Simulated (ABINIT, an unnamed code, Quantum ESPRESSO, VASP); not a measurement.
## One structure in several programs: MgS (P1, 2 atoms in the cell)

Self-consistent single point, at a second geometry (atoms moved at random). First geometry:

```
CELL_PARAMETERS angstrom
      0.00000     2.58050     2.58050
      2.58050     0.00000     2.58050
      2.58050     2.58050     0.00000
ATOMIC_POSITIONS crystal
  Mg 0.00000 0.00000 0.00000
  S  0.50000 0.50000 0.50000
```

Second geometry:
```xyz
2
Lattice="0.0000 2.5805 2.5805 2.5805 0.0000 2.5805 2.5805 2.5805 0.0000" Properties=species:S:1:pos:R:3 pbc="T T T"
Mg     0.0235     0.0764    -0.0032
S      2.5570     2.5041     2.5837
```

Shared settings, as the unnamed code writes them: kpoints.mp_grid.grid = 9 9 9; scf.occupations.method = fermi_dirac; scf.occupations.width = 0.0007 Ry. Potentials and cutoffs stand in the table.

```json
[
 {"code": "ABINIT", "model": "PBE, norm-conserving pseudopotentials (PseudoDojo nc-sr-05 PBE standard)", "ΔF from the first geometry (meV/atom)": "21.9", "pressure (GPa)": "4.17", "largest force (eV/Å)": "0.575", "gap on the mesh (eV)": "2.973", "cutoff": "42 Ha"},
 {"code": "unnamed code", "model": "PBE, default PAW files", "ΔF from the first geometry (meV/atom)": "21.7", "pressure (GPa)": "4.12", "largest force (eV/Å)": "0.571", "gap on the mesh (eV)": "2.977", "cutoff": "30.9 Ry"},
 {"code": "VASP", "model": "PBE, VASP's PBE PAW potentials (set 64)", "ΔF from the first geometry (meV/atom)": "21.6", "pressure (GPa)": "3.66", "largest force (eV/Å)": "0.571", "gap on the mesh (eV)": "2.968", "cutoff": "300 eV"},
 {"code": "Quantum ESPRESSO", "model": "PBE, PseudoDojo standard norm-conserving (PBE) pseudopotentials", "ΔF from the first geometry (meV/atom)": "21.9", "pressure (GPa)": "4.18", "largest force (eV/Å)": "0.575", "gap on the mesh (eV)": "2.973", "cutoff": "85 Ry"}
]
```

Gaps are read on the mesh.

The spread over the programs that give each value: ΔF from the first geometry within 0.3 meV/atom; pressure within 0.52 GPa; largest force within 0.004 eV/Å; gap on the mesh within 0.009 eV.

The unnamed code's pressure is given at a fixed set of plane waves, as the other plane-wave codes print theirs.

VASP's run is marked for a possible Pulay error in its stress at this cutoff; no cutoff test was made.

The starting cell has typed, rounded lattice constants, without a prior relaxation at this level. Its lattice was rescaled by a random factor within 2.5 % of one. For this run, on top of that: atoms moved at random.

Left out of this page: GPAW, Elk, FLEUR and SIESTA (not drawn, or without a comparable value); CP2K (unsound by tests on forces, stress, charge or solver warnings).

Keys are those of the unnamed code.
